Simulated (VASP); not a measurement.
VASP input:

**INCAR**
```
ENCUT=600   # plane-wave cut-off (eV)
ISMEAR=0   # Gaussian
NELM=100
LWAVE=.FALSE.
LREAL=.FALSE.   # projection in real space or not
PREC=Accurate
EDIFF=1E-7
EDIFFG=-0.01
ISIF=2   # forces and stress, cell fixed
ALGO=Normal   # blocked Davidson
NSW=30   # most ionic steps
LASPH=.TRUE.   # aspherical one-centre terms
GGA=PE   # PBE
LCHARG=.FALSE.
IBRION=2   # conjugate gradients
SYSTEM=AlN
SIGMA=0.05   # width (eV)
```

**KPOINTS**
```
K-points
0
G
8 8 4
0 0 0
```

**POSCAR**
```
AlN
1
    1.5650905720    -2.7243704651     0.0000000000
    1.5650905720     2.7243704651     0.0000000000
    0.0000000000     0.0000000000     5.0117302543
Al N
2 2
Direct
  0.6666670000   0.3333330000   0.5000492216
  0.3333330000   0.6666670000   0.0000492216
  0.6666670000   0.3333330000   0.8819507784
  0.3333330000   0.6666670000   0.3819507784
```

POTCAR, in this order: Al N (PBE.64 set). Program: vasp_std.

Translate this PBE calculation to the unnamed code.

One equivalent input (not run):
Unnamed-code input:
```yaml
crystal:
  lattice:
    - [1.5650906, -2.7243705, 0.0000000]
    - [1.5650906, 2.7243705, 0.0000000]
    - [0.0000000, 0.0000000, 5.0117303]
  atoms:
    - { symbol: Al, position: [0.6666670, 0.3333330, 0.5000492] }
    - { symbol: Al, position: [0.3333330, 0.6666670, 0.0000492] }
    - { symbol: N, position: [0.6666670, 0.3333330, 0.8819508] }
    - { symbol: N, position: [0.3333330, 0.6666670, 0.3819508] }
kpoints:
  mp_grid: { grid: [8, 8, 4] }
hamiltonian:
  xc: pbe
  pseudopotentials: { kind: paw }
scf:
  occupations: { method: gaussian, width: 0.05 }
  max_iter: 100
relax:
  max_steps: 30
  f_tol: 0.01
output: { forces: true, stress: true, eigenvalues: true }
```
Limits of the translation: each code has its own PAW files, so the cut-off isn't converted (ENCUT is set for VASP's; basis.ecutwfc is left out, and the unnamed code then takes the one that its files recommend); the unnamed code stops its SCF on the density residual and VASP on the energy change (EDIFF).

The compound is AlN in the wurtzite structure. This cell was strained or had an atom moved on purpose. Symmetry was kept, so distortions that lower it aren't found.
